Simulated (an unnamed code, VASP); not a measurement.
# Y2NF2 (Y2NF2 MXene, 1 layer) in two plane-wave programs

Wanted: the spread between two codes on one cell, functional and k mesh. Of the first pair: The structure shown is the start of the unnamed-code relaxation below; VASP solves that cell, so the two are compared at the walk's first step.

Calculated with the unnamed code; plane waves, with VASP 6.6.1 beside it; PBE.

### Step 1. The starting structure

The cell holds 5 atoms: 2 F, 2 Y and 1 N. Its edges and angles: a = 3.406 Å, b = 3.406 Å, c = 21.995 Å, α = 90.0°, β = 90.0°, γ = 120.0°. Vacuum lies along c.

### Step 2. The unnamed code: relaxation, PBE

The unnamed code runs on its default PAW (the set named soft_2) files.

The two programs are compared at the cell with which this relaxation starts, whose forces are those of its first step.

The input, input.yaml:

```yaml
crystal:
  lattice:
    - [3.40626, 0.0, 0.0]
    - [-1.70313, 2.9499076919, 0.0]
    - [0.0, 0.0, 21.9953007067]
  atoms:
    - { symbol: F, position: [0.3333333333, 0.6666666667, 0.3864461829] }
    - { symbol: "Y", position: [0.6666666667, 0.3333333333, 0.4388951548] }
    - { symbol: "N", position: [0.0, 0.0, 0.5] }
    - { symbol: "Y", position: [0.3333333333, 0.6666666667, 0.5611048452] }
    - { symbol: F, position: [0.6666666667, 0.3333333333, 0.6135538171] }
kpoints:
  mp_grid: { grid: [12, 12, 1] }
hamiltonian:
  xc: pbe
scf:
  occupations: { method: fermi_dirac, width: 0.05 }
  convergence: { dr2_threshold: 1.0e-08 }
efield:
  axis: 3
  dipole_correction: true
  ramp_position: 0.97
  ramp_width: 0.04
relax:
  f_tol: 0.01
  cell: { fix: [c, alpha, beta] }
output:
  write_potential: true
  write_density: true
  volumetric_format: npy
```

The run is started by

```
$ dft run input.yaml --threads 4 --pin off --max-ram 8192MiB --backend cpu --events-out ev --progress --plain --runs-dir out
```

Numbers of over 12 decimals in the logs are rounded to 6 here.

The program printed:

```text
Warning: relax.cell: scf.convergence.dr2_threshold = 1e-8 eV is looser than the 5e-10 eV advised for a relaxation that steers and ends on the stress (1e-10 eV for each atom of the cell: 5). What an SCF threshold leaves in a stress goes as its square root, and in the free energy as the threshold itself, and one threshold admits the most on a small cell: [figures from the program's tests cut] Set scf.convergence.dr2_threshold to 5e-10 eV or tighter. The threshold is an SCF's pass mark: one that does not reach it within its budget of iterations ends unconverged, or closes short of it on a stop that the run arms, and scf.convergence.dr2_threshold's page says what that costs each kind of run
Engine: dft, x86_64-unknown-linux-gnu
Pseudopotentials: kind: paw
Pseudopotential: F, paw, valence charge 7, recommended cutoff 420 eV (normal), F.paw
Pseudopotential: Y, paw, valence charge 11, recommended cutoff 420 eV (normal), Y.paw
Pseudopotential: N, paw, valence charge 5, recommended cutoff 420 eV (normal), N.paw
Functional definition: PBE
  parameter kappa = 0.804
  parameter beta = 0.066725
  exchange = pbe_x(kappa = kappa, mu = beta*pi^2/3)
  correlation = pbe_c(beta = beta)
Crystal: 5 atoms, lattice volume = 221.012 Å³
Basis set: ecut = 420 eV, 4357 PW (Γ), exchange–correlation on 48×48×300 points (8 copies of the dense FFT grid, shifted against one another)
Bands: 26, of which v1, the nominal top of the filled ones, is band 21 counted from 1 (20 counted from 0)
Symmetry: 6 space group operations
k-points: 19 of 144 (time reversal used)
Non-local potential: F, projectors of the file, l = 0: 2, l = 1: 2, l = 2: 1
Non-local potential: Y, projectors of the file, l = 0: 3, l = 1: 2, l = 2: 2, l = 3: 1
Non-local potential: N, projectors of the file, l = 0: 2, l = 1: 2, l = 2: 1
PAW form: soft (Blöchl's): semilocal exchange-correlation on the pseudo side does not see the compensation charge
PAW one-centre angular grid: F, 110 points (default); XC on 64 Gauss nodes
PAW one-centre angular grid: Y, 590 points (default); XC on 64 Gauss nodes
PAW one-centre angular grid: N, 110 points (default); XC on 64 Gauss nodes
Initial density: superposition of atomic densities (neutral atoms: chi_scale 0, normalization atom), corrected by the library's trained network
Initial wavefunctions: pseudopotential atomic-orbital guess
Functional: x = pbe(κ = 0.804, μ = 0.219515), c = pbe(β = 0.066725)
SCF iter   1: F=—  HF=-9706.389487 eV  |F-HF|=—  |Δ(HF+E_count)|=         —  Δρ=2.83e-3  dr2=2.77e-2  ethr=1.77e-3  p=-0.000 e·Å  D=-1.17e-4 V/Å  ΔV_dip=0.00 eV  dr2_dipole=2.44e-7  V_vac-E_F(+/−)=2.81/2.81 eV  ⟨swp⟩=8.2  Hψ=2612  notcnv=0
efield: sawtooth ramp at fractional position 0.9700 (set: `efield.ramp_position`, or a place that a band, a saddle search or an elastic batch's reference lends), width 0.0400; the density the first Hamiltonian is built on has a dipole p = -0.000 e·Å; the dipole correction subtracts the counter field D = -1.17e-4 V/Å, which shifts the + side's vacuum level by +0.00 eV against the − side's; the planar-averaged density in the ramp window peaks in size at 2.4e-5 e/Å³
preconditioner: auto → LDOS  [insulator: Δε(μ)=0.264 eV  Ē_g=15.424 eV  σ=0.050 eV  W_gap=0.79  n_scr=14 (ndim 8)  ℏωp=14.3 eV  f_vac=0.665  D(μ)=0.86/eV (n_scr^D=4)  ε∞_Penn≈1.9  β→1.0]
SCF iter   2: F=—  HF=-9706.393862 eV  |F-HF|=—  |Δ(HF+E_count)|=   4.38e-3  Δρ=3.94e-3  dr2=3.29e-2  ethr=6.75e-5  p=0.000 e·Å  D=6.59e-5 V/Å  ΔV_dip=-0.00 eV  dr2_dipole=1.13e-7  V_vac-E_F(+/−)=2.28/2.28 eV  ⟨swp⟩=4.3  Hψ=1367  notcnv=0  defer=11
SCF iter   3: F=—  HF=-9706.387489 eV  |F-HF|=—  |Δ(HF+E_count)|=   6.37e-3  Δρ=1.62e-3  dr2=6.40e-3  ethr=6.75e-5  p=0.000 e·Å  D=2.05e-5 V/Å  ΔV_dip=-0.00 eV  dr2_dipole=8.25e-9  V_vac-E_F(+/−)=2.35/2.35 eV  ⟨swp⟩=2.1  Hψ=777  notcnv=0  defer=11
SCF iter   4: F=—  HF=-9706.386419 eV  |F-HF|=—  |Δ(HF+E_count)|=   1.07e-3  Δρ=4.56e-4  dr2=3.47e-4  ethr=1.56e-5  p=0.000 e·Å  D=2.28e-6 V/Å  ΔV_dip=-0.00 eV  dr2_dipole=8.91e-11  V_vac-E_F(+/−)=2.38/2.38 eV  ⟨swp⟩=2.0  Hψ=753  notcnv=0  defer=11
SCF iter   5: F=—  HF=-9706.386329 eV  |F-HF|=—  |Δ(HF+E_count)|=   9.02e-5  Δρ=8.01e-5  dr2=1.51e-5  ethr=8.45e-7  p=0.000 e·Å  D=1.81e-6 V/Å  ΔV_dip=-0.00 eV  dr2_dipole=4.29e-11  V_vac-E_F(+/−)=2.37/2.37 eV  ⟨swp⟩=2.5  Hψ=906  notcnv=0  defer=11
SCF iter   6: F=—  HF=-9706.386409 eV  |F-HF|=—  |Δ(HF+E_count)|=   7.95e-5  Δρ=3.85e-5  dr2=2.19e-6  ethr=3.69e-8  p=0.000 e·Å  D=1.10e-6 V/Å  ΔV_dip=-0.00 eV  dr2_dipole=8.26e-13  V_vac-E_F(+/−)=2.37/2.37 eV  ⟨swp⟩=2.3  Hψ=883  notcnv=0  defer=11
[...]
relax step   5: F+E_penalty+E_count = -9706.53706743 eV  Δ(F+E_penalty+E_count) = -9.565e-4 eV  max|allowed force component| = 2.365e-3 eV/Å  Δτ_max = 0.0011 Å  P = -0.040 GPa  Ω = 228.272 Å³  energy of the carried Pulay correction = -6.426e-3 eV  fix = [c, alpha, beta]  reactions: c -0.053 GPa  (6 SCF iters, accepted)
Initial wavefunctions: pseudopotential atomic-orbital guess (no wavefunctions were taken with the density)
iter 1 solved again at ethr=9.15e-8 eV; its pass at ethr=3.10e-3 eV (dr2=3.75e-5 eV) is discarded
SCF iter   1: F=—  HF=-9706.544966 eV  |F-HF|=—  |Δ(HF+E_count)|=         —  Δρ=1.88e-4  dr2=1.21e-5  ethr=9.15e-8  p=0.000 e·Å  D=9.31e-7 V/Å  ΔV_dip=-0.00 eV  dr2_dipole=3.30e-15  V_vac-E_F(+/−)=3.17/3.17 eV  ⟨swp⟩=4.1  Hψ=4215  notcnv=0
efield: sawtooth ramp at fractional position 0.9700 (set: `efield.ramp_position`, or a place that a band, a saddle search or an elastic batch's reference lends), width 0.0400; the density the first Hamiltonian is built on has a dipole p = 0.000 e·Å; the dipole correction subtracts the counter field D = 9.31e-7 V/Å, which shifts the + side's vacuum level by -0.00 eV against the − side's; the planar-averaged density in the ramp window peaks in size at 8.7e-8 e/Å³
preconditioner: auto → LDOS  [insulator: Δε(μ)=0.248 eV  Ē_g=15.229 eV  σ=0.050 eV  W_gap=0.80  n_scr=14 (ndim 8)  ℏωp=14.1 eV  f_vac=0.662  D(μ)=0.94/eV (n_scr^D=6)  ε∞_Penn≈1.9  β→1.0]
SCF iter   2: F=—  HF=-9706.545187 eV  |F-HF|=—  |Δ(HF+E_count)|=   2.21e-4  Δρ=1.20e-4  dr2=1.91e-5  ethr=2.96e-8  p=0.000 e·Å  D=6.45e-7 V/Å  ΔV_dip=-0.00 eV  dr2_dipole=2.97e-14  V_vac-E_F(+/−)=3.17/3.17 eV  ⟨swp⟩=2.4  Hψ=862  notcnv=0
SCF iter   3: F=—  HF=-9706.545184 eV  |F-HF|=—  |Δ(HF+E_count)|=   3.03e-6  Δρ=4.21e-5  dr2=3.37e-6  ethr=2.96e-8  p=0.000 e·Å  D=7.64e-7 V/Å  ΔV_dip=-0.00 eV  dr2_dipole=1.08e-13  V_vac-E_F(+/−)=3.17/3.17 eV  ⟨swp⟩=2.0  Hψ=845  notcnv=0
SCF iter   4: F=—  HF=-9706.545221 eV  |F-HF|=—  |Δ(HF+E_count)|=   3.67e-5  Δρ=1.27e-5  dr2=2.55e-7  ethr=8.21e-9  p=0.000 e·Å  D=6.78e-7 V/Å  ΔV_dip=-0.00 eV  dr2_dipole=7.26e-16  V_vac-E_F(+/−)=3.17/3.17 eV  ⟨swp⟩=2.0  Hψ=687  notcnv=0
SCF iter   5: F=-9706.545221 eV  HF=-9706.545221 eV  |F-HF|=5.75e-8  |Δ(HF+E_count)|=   4.05e-8  Δρ=1.65e-6  dr2=4.38e-9  ethr=2.44e-11  p=0.000 e·Å  D=6.73e-7 V/Å  ΔV_dip=-0.00 eV  dr2_dipole=3.24e-15  V_vac-E_F(+/−)=3.17/3.17 eV  ⟨swp⟩=10.9  Hψ=4102  notcnv=0
SCF 6 converged in 5 iterations: F = -9706.545221 eV  dr2 = 4.38e-9
relax step   6: F+E_penalty+E_count = -9706.54522087 eV  Δ(F+E_penalty+E_count) = -8.153e-3 eV  max|allowed force component| = 2.742e-3 eV/Å  Δτ_max = 0.0000 Å  P = +0.030 GPa  Ω = 228.272 Å³  fix = [c, alpha, beta]  reactions: c -0.006 GPa  stress off target by 4.79e-2 GPa on what of the cell is left free  SCF on the basis re-selected at this cell (its energy is not comparable with the rows above)  (5 SCF iters)
basis re-selected at this cell: Δ(F+E_penalty+E_count) = -8.153e-3 eV, ΔP = +0.069 GPa vs the last step (what re-selecting the basis moved, of the pressure what is left beyond the Pulay correction that the steps carried, after the strain that the cell walked since its last selection, with what the two solves' SCF thresholds leave and, on support functions, any second-order correction that the steps lacked; it is no m [...]
WARN: The output density's exchange-correlation potential varies sharply where the density is thin. Do not read a vacuum level from v_tot or v_xc, or from such a field of the output density. On a cell that repeats whose density bears no net charge and no dipole along the vacuum's axis use v_es (v_loc + v_h of the components); under efield.dipole_correction with no amplitude use v_es + v_field, which holds any externa [...]
SCF converged after 5 iterations
Free energy (F): -9706.545221 eV
Harris-Foulkes:  -9706.545221 eV  (|F-HF|=5.75e-8)
Internal energy: -9706.536560 eV  (E = F + TS)
E sigma→0 (E₀):  -9706.540890 eV
Entropy (-TS):   -0.008661 eV (-1.732 meV/atom)
Fermi energy:    1.687092 eV
Dipole field:    D = 0.000001 V/Å  (p = 0.000001 e·Å, saw-weighted, corrected)
Work function:   Φ+ = 3.1706 eV   Φ− = 3.1706 eV
Levels:          The Fermi level and band energies are counted from a zero that moves with the ramp; work functions are not
--- Per-component energies (eV) ---
  E_band       = -624.073675
  E_kinetic    = 1159.131880
  E_local      = -29297.166678  (includes V_loc(G=0)·N_el)
  E_nonlocal   = 291.421637
  E_hartree    = 14082.121407
  E_xc         = -570.596974
  E_vxc        = -684.734284  (∫ρ·V_xc dr)
  E_paw        = -6178.492193  (= ΣΔE_a)
  E_vpaw       = -256.970847  (= ΣTr[D̂ρ^β])
  E_aug_tail   = 0.004248  (compensation charges beyond the density's cutoff)
  E_efield     = 0.000000  (sawtooth field / dipole correction)
  E_vefield    = -0.000005  (∫n·V_field dr)
  E_ewald      = 10807.040113
  E_smearing   = -0.008661  (= −TS)
  E_closure    = -0.000000  (closes the sum)
  Σ components = -9706.545221   (vs F -9706.545221, Δ=0.00e0)
--- Forces (eV/Å), atoms counted from 1 ---
  atom   1  F      0.00000000     0.00000000     0.00025519
  atom   2  Y      0.00000000    -0.00000000     0.00274210
  atom   3  N      0.00000000     0.00000000    -0.00000005
  atom   4  Y      0.00000000     0.00000000    -0.00274100
  atom   5  F      0.00000000    -0.00000000    -0.00025605
  max |Σ_I F_I| component: 1.84e-7 eV/Å
--- Stress (GPa, compression-positive) ---
        0.047875       0.000000       0.000000
        0.000000       0.047875      -0.000000
        0.000000      -0.000000      -0.006475
  P = ⅓ Tr σ = 0.0298 GPa (0.298 kbar)
--- Band table (eV; the first three rows and the last of 19) ---
  k-point 0: bands = [... 17 lower, -2.7776, -1.8742, -1.8742, 2.7890, 3.0805, 3.0805, 3.1319, 3.4621, ... 1 higher]
  k-point 1: bands = [... 17 lower, -2.7160, -2.0090, -1.8889, 2.7478, 2.9874, 3.1672, 3.2143, 3.6051, ... 1 higher]
  k-point 2: bands = [... 17 lower, -2.5814, -2.2914, -1.9194, 2.1676, 3.1882, 3.5529, 3.6004, 3.8462, ... 1 higher]
  k-point 18: bands = [... 17 lower, -2.6151, -2.6151, -2.1897, 2.9934, 3.4210, 3.4210, 4.5586, 5.6288, ... 1 higher]
--- Relaxed structure (5 steps of the walk, 4 accepted, 1 SCFs on fresh bases) ---
  F+E_penalty+E_count = -9706.54522087 eV   max|allowed force component| = 2.742e-3 eV/Å   (the final SCF, on the basis selected at the relaxed cell)
  cell:  # Å, volume = 228.2720 Å³
    - [3.461752, 0.0, 0]
    - [-1.730876, 2.997966, 0]
    - [0, 0, 21.9953007067]
  atoms:
    - { symbol: F, position: [0.333333, 0.666667, 0.382595] }
    - { symbol: Y, position: [0.666667, 0.333333, 0.439472] }
    - { symbol: N, position: [0, 0, 0.500000] }
    - { symbol: Y, position: [0.333333, 0.666667, 0.560528] }
    - { symbol: F, position: [0.666667, 0.333333, 0.617405] }
```

The job ended after 22 s (4 threads of Intel Xeon Platinum 8259CL at 2.50GHz (Skylake/Cascade Lake), shared host; peak memory 0.63 GiB).

(Continued in part 2 of 2.)

[Lines on the potential files, build, host, timing and source positions are cut from VASP's logs without a mark.]

[Logs are printed without paths, hosts, clocks, repeated set-up lines and the standing remarks that a program may print on its own settings, such as how far it seeks lower states.]

[Hosts, paths, dates, database ids (printed as entryN), source tags and the programs' standing remarks are cut or masked in the printed files.]

[VASP runs that did not converge can be left out without a line of their own.]
